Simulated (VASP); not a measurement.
Consider the following.

```
CELL_PARAMETERS angstrom
      3.89326     0.00000     0.00000
      0.00000     3.89326     0.00000
      0.00000     0.00000     3.89326
ATOMIC_POSITIONS crystal
  Tl 0.98074 0.00000 0.00000
  Cl 0.50000 0.50000 0.50000
```

Method: PBE GGA, VASP's PBE PAW potentials (set 64) (plane waves; VASP). Run with 480 eV cut-off, 6×6×6 Γ-centred mesh, Gaussian smearing of 0.050 eV, potentials Tl_d Cl.

Problem. Estimate the energy per atom (σ→0).

Solution. 
```
Quantity                       Result
---------------------  --------------
energy per atom (σ→0)  -3.008 eV/atom
```

Total energies compare only between runs with the same potentials, cut-off and functional.

The compound is TlCl in the CsCl type structure. This cell was strained or had an atom moved on purpose.
